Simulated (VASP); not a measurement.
Input:

```yaml
crystal:
  lattice:
    - [1.81048, -3.25322, 0.00000]
    - [1.81048, 3.25322, 0.00000]
    - [0.00000, 0.00000, 5.69948]
  atoms:
    - { symbol: Mn, position: [0.00000, 0.00000, 0.50000], spin: 3.6 }
    - { symbol: Mn, position: [0.00000, 0.00000, 0.00000], spin: 3.6 }
    - { symbol: As, position: [0.33333, 0.66667, 0.25000] }
    - { symbol: As, position: [0.69258, 0.35925, 0.75000] }
```

Computed with PBE GGA + U (Dudarev), VASP's PBE PAW potentials (set 64) (plane waves; VASP 6.6.1). Run with 400 eV cut-off, 9×9×5 Γ-centred mesh, first-order Methfessel-Paxton smearing of 0.10 eV, potentials Mn_pv As, U − J: Mn 8.00 eV.

The moments were started parallel, and other spin orders were not tried in this run.

Q: Give the force on each atom (eV/Å).

A: 
```json
[
 {"atom": "Mn1", "Fx": "0.430", "Fy": "0.044", "Fz": "-0.053"},
 {"atom": "Mn2", "Fx": "0.430", "Fy": "0.044", "Fz": "0.053"},
 {"atom": "As3", "Fx": "-0.001", "Fy": "0.293", "Fz": "0.000"},
 {"atom": "As4", "Fx": "-0.858", "Fy": "-0.381", "Fz": "0.000"}
]
```

Q: Give the stress tensor in GPa (positive for a compressed cell).

A: 
```
22.87   1.96   0.00
 1.96  18.52   0.00
 0.00   0.00  24.16
```
The pressure is its mean diagonal, 21.85 GPa.

The compound is MnAs in the NiAs type structure. The cell was not relaxed at this level, atoms are displaced from their ideal sites. The run is one of a series of settings (LDAU = .TRUE., LDAUJ = 0 0, LDAUL = 2 -1, LDAUTYPE = 2, LDAUU = 8.0 0 against the base run), some of them coarse on purpose.
